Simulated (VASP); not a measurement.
# Au in VASP: single point with PBE

Aim: the single point of Au with PBE.

Program: VASP 6.6.1. These are calculated values, not measurements. Logs are shortened: lines on timing, memory, paths and dates and some standing lists are left out, and cuts for length are marked.

## 1. The cell of the first run

The cell holds a slab with vacuum, 5 atoms: a = 2.941 Å, b = 2.941 Å, c = 23.910 Å, α = 90.00°, β = 90.00°, γ = 60.00°.

## 2. Single point, PBE

Input file INCAR:

```
SYSTEM = Au
  ALGO = Normal
  EDIFF = 1E-6
  ENCUT = 520
  GGA = PE
  ISIF = 2
  ISMEAR = -1
  LASPH = .TRUE.
  LCHARG = .FALSE.
  LREAL = .FALSE.
  LWAVE = .FALSE.
  NBANDS = 36
  NELM = 80
  PREC = Accurate
  SIGMA = 0.05
```

Input file KPOINTS:

```
k-points
0
G
  18 18 1
  0 0 0
```

Input file POSCAR:

```
Au
1.0
    2.9407586670      0.0000000000      0.0000000000
    1.4703793335      2.5467717120      0.0000000000
    0.0000000000      0.0000000000     23.9101412407
Au
5
Direct
    0.0000000000      0.0000000000      0.7019082727
    0.6666666667      0.6666666667      0.6004226350
    0.3333333333      0.3333333333      0.5000000000
    0.0000000000      0.0000000000      0.3995773650
    0.6666666667      0.6666666667      0.2980917273
```

Potentials or basis: VASP PAW PBE potentials, release 64 (Au).

Launch:

```bash
> cat potpaw_PBE.64/Au/POTCAR > POTCAR
> mpirun -np 1 vasp_std > vasp.out
```

OUTCAR:

```text
SYSTEM = Au
   EDIFF = 1E-6
   ENCUT = 520
   GGA = PE
   ISIF = 2
   ISMEAR = -1
   LASPH = .TRUE.
   LREAL = .FALSE.
   NELM = 80
   PREC = Accurate

 ion  position               nearest neighbor table
   1  0.000  0.000  0.702-   2 2.96   2 2.96   2 2.96
   2  0.667  0.667  0.600-   3 2.94   3 2.94   3 2.94   1 2.96   1 2.96   1 2.96
   3  0.333  0.333  0.500-   2 2.94   4 2.94   2 2.94   4 2.94   4 2.94   2 2.94
   4  0.000  0.000  0.400-   3 2.94   3 2.94   3 2.94   5 2.96   5 2.96   5 2.96
   5  0.667  0.667  0.298-   4 2.96   4 2.96   4 2.96

  LATTYP: Found a hexagonal cell.
 ALAT       =     2.9407586670
 C/A-ratio  =     8.1306030002

  Lattice vectors:

 A1 = (  -1.4703793335,  -2.5467717120,   0.0000000000)
 A2 = (   2.9407586670,   0.0000000000,   0.0000000000)
 A3 = (   0.0000000000,   0.0000000000,  23.9101412407)

Analysis of symmetry for initial positions (statically):
=====================================================================
 Subroutine PRICEL returns:
 Original cell was already a primitive cell.

 Routine SETGRP: Setting up the symmetry group for a
 hexagonal supercell.

 Subroutine GETGRP returns: Found 12 space group operations
 (whereof  6 operations were pure point group operations)
 out of a pool of 24 trial point group operations.

The static configuration has the point symmetry C_3v.
 The point group associated with its full space group is D_3d.

Analysis of symmetry for dynamics (positions and initial velocities):
=====================================================================
 Subroutine PRICEL returns:
 Original cell was already a primitive cell.

 Routine SETGRP: Setting up the symmetry group for a
 hexagonal supercell.

 Subroutine GETGRP returns: Found 12 space group operations
 (whereof  6 operations were pure point group operations)
 out of a pool of 24 trial point group operations.

The dynamic configuration has the point symmetry C_3v.
 The point group associated with its full space group is D_3d.

 Subroutine INISYM returns: Found 12 space group operations
 (whereof  6 operations are pure point group operations),
 and found     1 'primitive' translations

----------------------------------------------------------------------------------------

                                     Primitive cell

  volume of cell :     179.0736

  direct lattice vectors                    reciprocal lattice vectors
     2.940758667  0.000000000  0.000000000     0.340048305 -0.196326980  0.000000000
     1.470379333  2.546771712  0.000000000     0.000000000  0.392653961  0.000000000
     0.000000000  0.000000000 23.910141241     0.000000000  0.000000000  0.041823258

  length of vectors
     2.940758667  2.940758667 23.910141241     0.392653961  0.392653961  0.041823258

  position of ions in fractional coordinates (direct lattice)
     0.000000000  0.000000000  0.701908273
     0.666666667  0.666666667  0.600422635
     0.333333333  0.333333333  0.500000000
     0.000000000  0.000000000  0.399577365
     0.666666667  0.666666667  0.298091727

  ion indices of the primitive-cell ions
   primitive index   ion index
                 1           1
                 2           2
                 3           3
                 4           4
                 5           5

----------------------------------------------------------------------------------------

 KPOINTS: k-points

Automatic generation of k-mesh.
 Grid dimensions read from file:
 generate k-points for:   18   18    1

 Generating k-lattice:

  Cartesian coordinates                     Fractional coordinates (reciprocal lattice)
     0.018891572 -0.010907054  0.000000000     0.055555556  0.000000000  0.000000000
     0.000000000  0.021814109  0.000000000     0.000000000  0.055555556  0.000000000
     0.000000000  0.000000000  0.041823258     0.000000000  0.000000000  1.000000000

  Length of vectors
     0.021814109  0.021814109  0.041823258

  Shift w.r.t. Gamma in fractional coordinates (k-lattice)
     0.000000000  0.000000000  0.000000000

 Subroutine IBZKPT returns following result:
 ===========================================

 Found     37 irreducible k-points:

 Following reciprocal coordinates:
            Coordinates               Weight
  0.000000  0.000000  0.000000      1.000000
  0.055556  0.000000  0.000000      6.000000
  0.111111  0.000000  0.000000      6.000000
  0.166667  0.000000  0.000000      6.000000
  0.222222  0.000000  0.000000      6.000000
  0.277778  0.000000  0.000000      6.000000
[... 16 lines left out ...]
  0.444444  0.111111  0.000000     12.000000
  0.500000  0.111111  0.000000     12.000000
 [... further k-points ...]
   k-points           NKPTS =     37   k-points in BZ     NKDIM =     37   number of bands    NBANDS=     36
   number of dos      NEDOS =    301   number of ions     NIONS =      5
   total plane-waves  NPLWV = 103680
   dimension x,y,z NGX =    24 NGY =   24 NGZ =  180
   dimension x,y,z NGXF=    48 NGYF=   48 NGZF=  360
   ions per type =               5
   NGX,Y,Z   is equivalent  to a cutoff of  13.57, 13.57, 12.52 a.u.
   NGXF,Y,Z  is equivalent  to a cutoff of  27.14, 27.14, 25.03 a.u.
 SYSTEM =  Au
   PREC   = accura    normal or accurate (medium, high low for compatibility)
   ISTART =      0    job   : 0-new  1-cont  2-samecut
   ICHARG =      2    charge: 1-file 2-atom 10-const
   ISPIN  =      1    spin polarized calculation?
   LNONCOLLINEAR =      F non collinear calculations
   LSORBIT =      F    spin-orbit coupling
   LASPH  =      T    aspherical Exc in radial PAW
   ENCUT  =  520.0 eV  38.22 Ry    6.18 a.u.   5.47  5.47 44.46*2*pi/ulx,y,z
   NELM   =     80;   NELMIN=  2; NELMDL= -5     # of ELM steps
   EDIFF  = 0.1E-05   stopping-criterion for ELM
   LREAL  =      F    real-space projection
   EDIFFG = 0.1E-04   stopping-criterion for IOM
   NSW    =      0    number of steps for IOM
   IBRION =     -1    ionic relax: 0-MD 1-quasi-New 2-CG
   NFREE  =      0    steps in history (QN), initial steepest desc. (CG)
   ISIF   =      2    stress and relaxation
   ISYM   =      2    0-nonsym 1-usesym 2-fastsym
   POTIM  = 0.5000    time-step for ionic-motion
   TEBEG  =    0.0;   TEEND  =   0.0 temperature during run
   PSTRESS=    0.0 pullay stress
   NELECT =      55.0000    total number of electrons
   NUPDOWN=      -1.0000    fix difference up-down
   EMIN   =  10.00;   EMAX   =-10.00  energy-range for DOS
   EFERMI =   0.00;   METHOD = LEGACY
   ISMEAR =    -1;   SIGMA  =   0.05  broadening in eV -4-tet -1-fermi 0-gaus
   EFERMI_NEDOS =   21; number of points for ismear=-14 and -15
   IALGO  =     38    algorithm
   IMIX   =      4    mixing-type and parameters
     AMIX     =   0.40;   BMIX     =  1.00
     AMIX_MAG =   1.60;   BMIX_MAG =  1.00
  volume/ion in A,a.u.               =      35.81       241.69
  Fermi-wavevector in a.u.,A,eV,Ry     =   1.104550  2.087296 16.599513  1.220030
  Thomas-Fermi vector in A             =   2.241024
   LORBIT       =      0    0 simple, 1 ext, 2 COOP (PROOUT), +10 PAW based schemes
   GGA     = PE    functional components
   LHFCALC =     F    Hartree Fock is set to
   AEXX    =    0.0000 exact exchange contribution
   IVDW    =     0    specifies the selected vdW correction
   LEPSILON=     F    determine dielectric tensor
   LRPA    =     F    only Hartree local field effects (RPA)
 non-spin polarized calculation
  energy-cutoff  :      520.00
  volume of cell :      179.07
 maximum number of plane-waves:      4919
 NGX is ok and might be reduce to    24
   NGX = 11   NGY = 11   NGZ = 89

 number of electron      54.9999997 magnetization

 Free energy of the ion-electron system (eV)
  ---------------------------------------------------
  ext. energy  EPLUGINS =         0.00000000
  ---------------------------------------------------
  free energy    TOTEN  =       -15.43151554 eV

  energy without entropy =      -15.41297071  energy(sigma->0) =      -15.42224312

 E-fermi :   1.6690     XC(G=0):  -6.8975

 val. band max:        1.6659335334   @ k =   0.4444   0.1667   0.0000
 cond. band min:       1.6846273738   @ k =   0.4444   0.2222   0.0000
 fundamental gap:      0.0186938404
 Fermi energy:         1.6690194117

 k-point     1 :       0.0000    0.0000    0.0000
  band No.  band energies     occupation
      1      -7.2297      2.00000
      2      -6.4177      2.00000
      3      -5.4814      2.00000
      4      -4.9577      2.00000
      5      -4.9470      2.00000
      6      -2.7209      2.00000
[... 28 lines left out ...]
     35       8.6390      0.00000
     36       9.1222      0.00000

 k-point     2 :       0.0556    0.0000    0.0000
  band No.  band energies     occupation
      1      -7.1391      2.00000
      2      -6.3290      2.00000
      3      -5.3930      2.00000
      4      -4.8792      2.00000
      5      -4.8617      2.00000
      6      -2.7643      2.00000
[... 28 lines left out ...]
     35       8.7121      0.00000
     36       9.1792      0.00000

 k-point     3 :       0.1111    0.0000    0.0000
  band No.  band energies     occupation
      1      -6.8739      2.00000
      2      -6.0718      2.00000
      3      -5.1404      2.00000
      4      -4.6572      2.00000
      5      -4.6187      2.00000
      6      -2.9444      2.00000
[... 28 lines left out ...]
     35       8.9306      0.00000
     36       9.3504      0.00000
[... 742 lines left out ...]
 k-point    23 :       0.4444    0.1111    0.0000
  band No.  band energies     occupation
      1      -4.6442      2.00000
      2      -4.3595      2.00000
      3      -4.1518      2.00000
      4      -4.1043      2.00000
      5      -3.8409      2.00000
      6      -3.6889      2.00000
[... 28 lines left out ...]
     35       8.6931      0.00000
     36       9.5260      0.00000

 k-point    24 :       0.5000    0.1111    0.0000
  band No.  band energies     occupation
      1      -4.6231      2.00000
      2      -4.4299      2.00000
      3      -4.1927      2.00000
      4      -4.1478      2.00000
      5      -3.9105      2.00000
      6      -3.7146      2.00000
[... 28 lines left out ...]
     35       8.6428      0.00000
     36       9.4868      0.00000

 [... further k-points ...]
[... 5 lines left out ...]
  --------------------------------------------------------------------------------------
  -------------------------------------------------------------------------------------
  Total       -2.8064019     -2.8064019     -0.5003619      0.0000000     -0.0000000      0.0000000
  in kB      -25.1089704    -25.1089704     -4.4767541      0.0000000     -0.0000000      0.0000000
  external PRESSURE =     -18.2315650 kB  Pullay stress =       0.0000000 kB

 VOLUME and BASIS-vectors are now :
 -----------------------------------------------------------------------------
  energy-cutoff  :      520.00
  volume of cell :      179.07
      direct lattice vectors                 reciprocal lattice vectors
     2.940758667  0.000000000  0.000000000     0.340048305 -0.196326980  0.000000000
     1.470379333  2.546771712  0.000000000     0.000000000  0.392653961  0.000000000
     0.000000000  0.000000000 23.910141241     0.000000000  0.000000000  0.041823258

 POSITION                                       TOTAL-FORCE (eV/Angst)
 -----------------------------------------------------------------------------------
      0.00000      0.00000     16.78273        -0.000000      0.000000     -0.005704
      2.94076      1.69785     14.35619        -0.000000      0.000000     -0.079187
      1.47038      0.84892     11.95507        -0.000000     -0.000000      0.000000
      0.00000      0.00000      9.55395         0.000000      0.000000      0.079187
      2.94076      1.69785      7.12742         0.000000     -0.000000      0.005704
 -----------------------------------------------------------------------------------
    total drift:                               -0.000000     -0.000000     -0.000000

  FREE ENERGIE OF THE ION-ELECTRON SYSTEM (eV)
  ---------------------------------------------------
  free  energy   TOTEN  =       -15.4315155357 eV

  energy  without entropy=      -15.4129707135  energy(sigma->0) =      -15.42224312
```

It took 3.4 min on 1 thread of AMD EPYC 9R45 (Zen 5), shared host; peak memory 0.37 GiB.

Results:

```yaml
Free_energy: -15.4315 eV
Largest_force: 0.079 eV/Å
```

Forces in eV/Å, atoms in the order of the input:
```
Au   0.000  0.000 -0.006
Au   0.000  0.000 -0.079
Au   0.000  0.000  0.000
Au   0.000  0.000  0.079
Au   0.000  0.000  0.006
```

Caveat: spin-orbit coupling is left out, which moves the levels of the heavy elements.
